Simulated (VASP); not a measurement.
All values below come from PBE GGA, VASP's PBE PAW potentials (set 64) (plane waves; VASP).

A VASP calculation is set up with these files.

INCAR:
```
# general
SYSTEM   = BiAs
PREC     = Accurate
ENCUT    = 300
LREAL    = F
LASPH    = T

# electronic loop
EDIFF    = 1E-8
NELM     = 100
ALGO     = Normal
LMAXMIX  = 4

# smearing
ISMEAR   = -1
SIGMA    = 0.1

# functional
GGA      = PE

# ions
IBRION   = 8
NSW      = 1
ISIF     = 2

# output
LWAVE    = F
LCHARG   = F

# other
LEPSILON = T
```

**KPOINTS**
```
Automatic mesh
0
Gamma
3 3 1
0 0 0
```

### POSCAR
```
BiAs
1
    4.1950440000     0.0000000000     0.0000000000
    0.0000000000     4.9556840000     0.0000000000
    0.0000000000     0.0000000000    17.0866110000
As Bi
2 2
Direct
  0.7500000000   0.8723000000   0.5903230000
  0.2500000000   0.3723000000   0.4096770000
  0.2500000000   0.5023000000   0.5702670000
  0.7500000000   0.0023000000   0.4297330000
```

POTCAR, in this order: As Bi_d (PBE.64 set). Program: vasp_std.

Output

OSZICAR:
```
...
RMM:   1    -0.472318280352E-01   -0.47232E-01    0.51413E-02   371   0.995E-01
RMM:   2    -0.448912321721E-01    0.23406E-02   -0.38265E-03   291   0.297E-01    0.471E-02
RMM:   3    -0.448695577309E-01    0.21674E-04   -0.56764E-04   330   0.122E-01    0.262E-02
RMM:   4    -0.448846779760E-01   -0.15120E-04   -0.48597E-05   352   0.483E-02    0.105E-02
RMM:   5    -0.449060453952E-01   -0.21367E-04   -0.13439E-05   375   0.221E-02    0.313E-03
RMM:   6    -0.449047678570E-01    0.12775E-05   -0.17364E-06   341   0.932E-03    0.126E-03
RMM:   7    -0.449050561793E-01   -0.28832E-06    0.44579E-07   357   0.355E-03    0.475E-04
RMM:   8    -0.449046201233E-01    0.43606E-06    0.36790E-07   332   0.147E-03    0.165E-04
RMM:   9    -0.449049938844E-01   -0.37376E-06    0.44412E-07   327   0.858E-04    0.725E-05
RMM:  10    -0.449050756278E-01   -0.81743E-07    0.23879E-07   333   0.443E-04    0.422E-05
RMM:  11    -0.449051617694E-01   -0.86142E-07   -0.70940E-08   336   0.264E-04    0.344E-05
RMM:  12    -0.449051576157E-01    0.41537E-08    0.19892E-07   348   0.156E-04    0.175E-05
RMM:  13    -0.449052008164E-01   -0.43201E-07    0.10073E-07   348   0.794E-05    0.105E-05
RMM:  14    -0.449052052268E-01   -0.44105E-08    0.10742E-08   324   0.573E-05    0.591E-06
 Linear response progress:
  Degree of freedom:   3/  6
       N       E                     dE             d eps       ncg     rms          rms(c)
RMM:   1    -0.553225810250E-01   -0.55323E-01    0.56010E-02   358   0.978E-01
RMM:   2    -0.536523252506E-01    0.16703E-02   -0.37640E-03   302   0.259E-01    0.531E-02
RMM:   3    -0.536316797920E-01    0.20645E-04   -0.66116E-04   338   0.112E-01    0.296E-02
RMM:   4    -0.536244538366E-01    0.72260E-05    0.16080E-05   353   0.561E-02    0.102E-02
RMM:   5    -0.536343385548E-01   -0.98847E-05   -0.42467E-06   379   0.213E-02    0.581E-03
RMM:   6    -0.536354581126E-01   -0.11196E-05   -0.97489E-06   323   0.114E-02    0.180E-03
RMM:   7    -0.536349815429E-01    0.47657E-06   -0.18422E-06   369   0.474E-03    0.697E-04
RMM:   8    -0.536338282626E-01    0.11533E-05   -0.26210E-06   363   0.162E-03    0.225E-04
RMM:   9    -0.536334929744E-01    0.33529E-06    0.22170E-06   343   0.869E-04    0.766E-05
RMM:  10    -0.536334938231E-01   -0.84873E-09    0.64823E-07   382   0.292E-04    0.360E-05
RMM:  11    -0.536334754494E-01    0.18374E-07    0.27612E-07   350   0.132E-04    0.187E-05
RMM:  12    -0.536334540351E-01    0.21414E-07    0.79402E-08   349   0.827E-05    0.895E-06
RMM:  13    -0.536334048813E-01    0.49154E-07    0.84747E-08   309   0.516E-05    0.590E-06
RMM:  14    -0.536333736935E-01    0.31188E-07   -0.46502E-08   351   0.309E-05    0.435E-06
RMM:  15    -0.536333603353E-01    0.13358E-07    0.52759E-08   355   0.184E-05    0.225E-06
RMM:  16    -0.536333569502E-01    0.33852E-08   -0.20277E-08   316   0.151E-05    0.131E-06
 Linear response progress:
  Degree of freedom:   4/  6
       N       E                     dE             d eps       ncg     rms          rms(c)
RMM:   1    -0.319933939414E+00   -0.31993E+00    0.19300E-01   324   0.885E+00
RMM:   2    -0.327626921354E+00   -0.76930E-02   -0.21009E-02   377   0.102E+00    0.469E-02
RMM:   3    -0.327584703551E+00    0.42218E-04   -0.21380E-03   460   0.299E-01    0.291E-02
RMM:   4    -0.327407333299E+00    0.17737E-03   -0.14314E-04   451   0.805E-02    0.657E-03
RMM:   5    -0.327396145117E+00    0.11188E-04   -0.23988E-05   468   0.272E-02    0.224E-03
RMM:   6    -0.327410731068E+00   -0.14586E-04   -0.41187E-06   455   0.107E-02    0.751E-04
RMM:   7    -0.327415899924E+00   -0.51689E-05   -0.85383E-07   462   0.492E-03    0.407E-04
RMM:   8    -0.327415799012E+00    0.10091E-06   -0.21506E-07   441   0.215E-03    0.117E-04
RMM:   9    -0.327414379447E+00    0.14196E-05    0.51723E-09   460   0.693E-04    0.472E-05
RMM:  10    -0.327413869485E+00    0.50996E-06    0.14770E-07   474   0.308E-04    0.173E-05
RMM:  11    -0.327413897731E+00   -0.28247E-07   -0.37403E-10   461   0.149E-04    0.524E-06
RMM:  12    -0.327413881053E+00    0.16678E-07   -0.28667E-09   464   0.693E-05    0.446E-06
RMM:  13    -0.327413885825E+00   -0.47711E-08    0.11556E-09   452   0.388E-05    0.158E-06
 Linear response progress:
  Degree of freedom:   5/  6
       N       E                     dE             d eps       ncg     rms          rms(c)
RMM:   1    -0.326386571118E+00   -0.32639E+00    0.21658E-01   258   0.903E+00
RMM:   2    -0.333527974116E+00   -0.71414E-02   -0.19337E-02   271   0.109E+00    0.614E-02
RMM:   3    -0.333541030951E+00   -0.13057E-04   -0.35509E-03   361   0.491E-01    0.341E-02
RMM:   4    -0.333496584388E+00    0.44447E-04   -0.18780E-04   347   0.991E-02    0.175E-02
RMM:   5    -0.333434015828E+00    0.62569E-04   -0.34069E-05   338   0.418E-02    0.366E-03
RMM:   6    -0.333442914702E+00   -0.88989E-05   -0.92041E-06   367   0.175E-02    0.178E-03
RMM:   7    -0.333456130979E+00   -0.13216E-04   -0.67923E-07   348   0.666E-03    0.843E-04
RMM:   8    -0.333466070487E+00   -0.99395E-05   -0.33164E-07   362   0.341E-03    0.325E-04
RMM:   9    -0.333467862077E+00   -0.17916E-05   -0.36159E-07   327   0.157E-03    0.131E-04
RMM:  10    -0.333469134445E+00   -0.12724E-05   -0.84638E-08   367   0.551E-04    0.713E-05
RMM:  11    -0.333469413371E+00   -0.27893E-06   -0.11792E-07   354   0.258E-04    0.442E-05
RMM:  12    -0.333469130066E+00    0.28330E-06   -0.85214E-08   344   0.174E-04    0.287E-05
RMM:  13    -0.333469129964E+00    0.10204E-09    0.21700E-07   324   0.120E-04    0.226E-05
RMM:  14    -0.333469354379E+00   -0.22442E-06   -0.61669E-08   327   0.819E-05    0.879E-06
RMM:  15    -0.333469440283E+00   -0.85904E-07    0.15511E-09   365   0.554E-05    0.575E-06
RMM:  16    -0.333469444242E+00   -0.39591E-08    0.11459E-08   327   0.348E-05    0.294E-06
 Linear response progress:
  Degree of freedom:   6/  6
       N       E                     dE             d eps       ncg     rms          rms(c)
RMM:   1    -0.346357796395E+00   -0.34636E+00    0.23595E-01   259   0.916E+00
RMM:   2    -0.354336501654E+00   -0.79787E-02   -0.23955E-02   300   0.108E+00    0.596E-02
RMM:   3    -0.354297332188E+00    0.39169E-04   -0.23032E-03   363   0.322E-01    0.375E-02
RMM:   4    -0.354177304380E+00    0.12003E-03   -0.16302E-04   368   0.852E-02    0.153E-02
RMM:   5    -0.354131505622E+00    0.45799E-04   -0.15337E-05   358   0.305E-02    0.382E-03
RMM:   6    -0.354141313046E+00   -0.98074E-05   -0.35072E-06   375   0.123E-02    0.139E-03
RMM:   7    -0.354157405053E+00   -0.16092E-04   -0.29598E-06   378   0.578E-03    0.575E-04
RMM:   8    -0.354164504706E+00   -0.70997E-05    0.22523E-06   352   0.280E-03    0.283E-04
RMM:   9    -0.354166387803E+00   -0.18831E-05   -0.33994E-06   314   0.185E-03    0.154E-04
RMM:  10    -0.354167179952E+00   -0.79215E-06   -0.20677E-06   359   0.853E-04    0.116E-04
RMM:  11    -0.354167298960E+00   -0.11901E-06   -0.13338E-06   312   0.514E-04    0.554E-05
RMM:  12    -0.354167297323E+00    0.16364E-08   -0.10269E-06   355   0.302E-04    0.371E-05
RMM:  13    -0.354167490332E+00   -0.19301E-06   -0.63564E-07   359   0.256E-04    0.214E-05
RMM:  14    -0.354167672803E+00   -0.18247E-06   -0.37898E-07   363   0.144E-04    0.119E-05
RMM:  15    -0.354167747908E+00   -0.75105E-07   -0.32462E-07   365   0.973E-05    0.491E-06
RMM:  16    -0.354167754242E+00   -0.63338E-08   -0.16121E-07   381   0.348E-05    0.287E-06
RMM:  17    -0.354167726449E+00    0.27793E-07   -0.37412E-08   318   0.236E-05    0.108E-06
RMM:  18    -0.354167733496E+00   -0.70471E-08   -0.55154E-08   368   0.118E-05    0.768E-07
 Linear response finished
```

OUTCAR:
```
------------------------ aborting loop because EDIFF is reached ----------------------------------------

 HEAD OF MICROSCOPIC STATIC DIELECTRIC TENSOR (INDEPENDENT PARTICLE, excluding Hartree and local field effects)
 ------------------------------------------------------
           9.273524     0.000000     0.000000
           0.000000    13.802187     0.000000
           0.000000     0.000000     3.995306
 ------------------------------------------------------

 MACROSCOPIC STATIC DIELECTRIC TENSOR (including local field effects in DFT)
 ------------------------------------------------------
           8.794604     0.000000     0.000000
           0.000000    13.001447     0.000000
           0.000000     0.000000     1.496655
 ------------------------------------------------------

 PIEZOELECTRIC TENSOR (including local field effects)  for field in x, y, z        (e  Angst)
          XX          YY          ZZ          XY          YZ          ZX
  --------------------------------------------------------------------------------
  x     0.00000     0.00000     0.00000    -4.49189     0.00000     0.00000
  y   -10.82840     9.77601     2.65102     0.00000     0.00000     0.00000
  z     0.00000     0.00000     0.00000     0.00000     1.53514     0.00000

 PIEZOELECTRIC TENSOR (including local field effects)  for field in x, y, z        (C/m^2)
          XX          YY          ZZ          XY          YZ          ZX
  --------------------------------------------------------------------------------
  x     0.00000     0.00000     0.00000    -0.20260     0.00000     0.00000
  y    -0.48840     0.44094     0.11957     0.00000     0.00000     0.00000
  z     0.00000     0.00000     0.00000     0.00000     0.06924     0.00000

 BORN EFFECTIVE CHARGES (including local field effects) (in |e|, cummulative output)
 ---------------------------------------------------------------------------------
 ion    1
    1    -2.98992     0.00000     0.00000
    2     0.00000    -1.09495     0.39405
    3     0.00000     0.07251    -0.10167
 ion    2
    1    -2.98992     0.00000     0.00000
    2     0.00000    -1.09495    -0.39405
    3     0.00000    -0.07251    -0.10167
 ion    3
    1     2.98992     0.00000     0.00000
    2     0.00000     1.09495     0.92256
    3     0.00000     0.09861     0.10167
 ion    4
    1     2.98992     0.00000     0.00000
    2     0.00000     1.09495    -0.92256
    3     0.00000    -0.09861     0.10167

   1 f  =    5.195875 THz    32.646644 2PiTHz  173.315724 cm-1    21.488401 meV
             X         Y         Z           dx          dy          dz
      3.146283  4.322843 10.086619     0.000000    0.134012    0.589496
      1.048761  1.845001  6.999992    -0.000000   -0.134012    0.589496
      1.048761  2.489240  9.743930    -0.000000   -0.099483   -0.353041
      3.146283  0.011398  7.342681     0.000000    0.099483   -0.353041

   2 f  =    4.982615 THz    31.306695 2PiTHz  166.202157 cm-1    20.606432 meV
             X         Y         Z           dx          dy          dz
      3.146283  4.322843 10.086619     0.000000    0.605997   -0.141937
      1.048761  1.845001  6.999992    -0.000000   -0.605997   -0.141937
      1.048761  2.489240  9.743930    -0.000000   -0.324766    0.084546
      3.146283  0.011398  7.342681    -0.000000    0.324766    0.084546

   3 f  =    4.817924 THz    30.271909 2PiTHz  160.708643 cm-1    19.925323 meV
             X         Y         Z           dx          dy          dz
      3.146283  4.322843 10.086619     0.000000   -0.558484    0.200377
      1.048761  1.845001  6.999992    -0.000000   -0.558484   -0.200377
      1.048761  2.489240  9.743930    -0.000000    0.337447    0.184592
      3.146283  0.011398  7.342681    -0.000000    0.337447   -0.184592

   4 f  =    4.542309 THz    28.540167 2PiTHz  151.515108 cm-1    18.785471 meV
             X         Y         Z           dx          dy          dz
      3.146283  4.322843 10.086619    -0.000000    0.221753    0.605167
      1.048761  1.845001  6.999992     0.000000    0.221753   -0.605167
      1.048761  2.489240  9.743930     0.000000   -0.133656    0.258331
      3.146283  0.011398  7.342681    -0.000000   -0.133656   -0.258331

   5 f  =    4.489831 THz    28.210438 2PiTHz  149.764633 cm-1    18.568440 meV
             X         Y         Z           dx          dy          dz
      3.146283  4.322843 10.086619     0.627325    0.000000    0.000000
      1.048761  1.845001  6.999992    -0.627325    0.000000   -0.000000
      1.048761  2.489240  9.743930    -0.326288   -0.000000    0.000000
      3.146283  0.011398  7.342681     0.326288   -0.000000   -0.000000

   6 f  =    4.220708 THz    26.519492 2PiTHz  140.787674 cm-1    17.455439 meV
             X         Y         Z           dx          dy          dz
      3.146283  4.322843 10.086619    -0.605242   -0.000000    0.000000
      1.048761  1.845001  6.999992    -0.605242   -0.000000   -0.000000
      1.048761  2.489240  9.743930     0.365626   -0.000000   -0.000000
      3.146283  0.011398  7.342681     0.365626   -0.000000   -0.000000

   7 f  =    1.835765 THz    11.534450 2PiTHz   61.234520 cm-1     7.592109 meV
             X         Y         Z           dx          dy          dz
      3.146283  4.322843 10.086619    -0.000000   -0.338826   -0.022993
      1.048761  1.845001  6.999992     0.000000    0.338826   -0.022993
      1.048761  2.489240  9.743930    -0.000000   -0.620168    0.007746
      3.146283  0.011398  7.342681     0.000000    0.620168    0.007746

   8 f  =    1.717840 THz    10.793507 2PiTHz   57.300977 cm-1     7.104412 meV
             X         Y         Z           dx          dy          dz
      3.146283  4.322843 10.086619     0.000000    0.074493   -0.305975
      1.048761  1.845001  6.999992    -0.000000    0.074493    0.305975
      1.048761  2.489240  9.743930     0.000000   -0.040638    0.631806
      3.146283  0.011398  7.342681    -0.000000   -0.040638   -0.631806

   9 f  =    1.543426 THz     9.697630 2PiTHz   51.483141 cm-1     6.383093 meV
             X         Y         Z           dx          dy          dz
      3.146283  4.322843 10.086619    -0.326288    0.000000   -0.000000
      1.048761  1.845001  6.999992     0.326288   -0.000000    0.000000
      1.048761  2.489240  9.743930    -0.627325    0.000000    0.000000
...
```
(Selected blocks of OUTCAR.)

### OUTCAR
```
 val. band max:       -1.2223685594   @ k =   0.0000   0.3333   0.0000

 cond. band min:      -0.3892797145   @ k =   0.0000   0.3333   0.0000


 Fermi energy:        -0.8112707063

 k-point     1 :       0.0000    0.0000    0.0000
  band No.  band energies     occupation
      1     -23.8916      2.00000
      2     -23.8733      2.00000
      3     -23.8670      2.00000
      4     -23.8642      2.00000
      5     -23.8616      2.00000
      6     -23.8535      2.00000
      7     -23.8504      2.00000
      8     -23.8366      2.00000
      9     -23.8366      2.00000
     10     -23.8274      2.00000
     11     -14.0707      2.00000
     12     -12.4088      2.00000
     13     -10.1960      2.00000
     14      -8.3567      2.00000
     15      -4.7408      2.00000
     16      -4.0296      2.00000
     17      -3.5597      2.00000
     18      -2.4100      2.00000
     19      -2.2739      2.00000
     20      -1.5960      1.99922
     21      -0.1069      0.00174
     22       0.8083      0.00000
     23       1.1960      0.00000
     24       2.1089      0.00000

 k-point     2 :       0.3333    0.0000    0.0000
  band No.  band energies     occupation
      1     -23.8880      2.00000
      2     -23.8854      2.00000
      3     -23.8665      2.00000
      4     -23.8607      2.00000
      5     -23.8606      2.00000
      6     -23.8525      2.00000
      7     -23.8383      2.00000
      8     -23.8369      2.00000
      9     -23.8329      2.00000
     10     -23.8299      2.00000
     11     -13.2788      2.00000
     12     -11.6718      2.00000
     13     -11.2416      2.00000
     14      -9.5442      2.00000
     15      -4.1611      2.00000
     16      -3.9694      2.00000
     17      -3.3322      2.00000
     18      -2.8425      2.00000
     19      -2.2236      2.00000
     20      -2.2015      2.00000
     21      -0.1150      0.00189
     22      -0.0410      0.00090
     23       0.5900      0.00000
     24       1.2428      0.00000
...
```

The cell holds a wide vacuum, so values per volume refer to the whole cell. The dielectric response may not be converged in the k-mesh; for small gaps it tends to come out too large. Tensors are in the Cartesian frame of the cell as typed. Unless said otherwise, spin-orbit coupling is left out, though it shifts the bands of the heavy elements here.

The cell is a hypothetical sheet with vacuum, built from a generated structure and not relaxed: forces of up to 0.28 eV/Å remain on the atoms, so the phonon frequencies are not those of an equilibrium structure.
